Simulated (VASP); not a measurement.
VASP ran on this input.

File POSCAR:
```
HgSe
1
    0.0000000000     3.1008000000     3.1008000000
    3.1008000000     0.0000000000     3.1008000000
    3.1008000000     3.1008000000     0.0000000000
Hg Se
1 1
Direct
  0.0000000000   0.0000000000   0.0000000000
  0.2500000000   0.2500000000   0.2500000000
```

KPOINTS:
```
Automatic mesh
0
Gamma
6 6 6
0 0 0
```

INCAR:
```
SYSTEM = HgSe
PREC = Accurate
ENCUT = 400
EDIFF = 1E-6
NELM = 100
ALGO = Normal
LREAL = .FALSE.
LASPH = .TRUE.
ISMEAR = 0
SIGMA = 0.05
GGA = PE
LMAXMIX = 6
LWAVE = .FALSE.
LCHARG = .FALSE.
ISIF = 2
IBRION = 0
NSW = 3
TEBEG = 300
```

POTCAR, in this order: Hg Se (PBE.64 set). Program: vasp_std.

Output

Read the log: what went wrong, and how is it fixed?

The cause: molecular dynamics (IBRION = 0) was asked for without POTIM. VASP stops with an error: Fatal error! IBRION=0, but no entry for POTIM on file INCAR. MUST be specified! ----> I REFUSE TO CONTINUE WITH THIS SICK JOB ... BYE!!! <---- To mend it, set POTIM to the time step in fs (1 to 2 fs suits most solids). The plain static run on this cell (PBE GGA, plane waves, VASP's PBE PAW potentials (set 64)) converges, and its OSZICAR ends with
```
   1 F= -.40724501E+01 E0= -.40722716E+01  d E =-.357089E-03
```

The compound is HgSe in the zinc blende structure. The cell was not relaxed at this level.
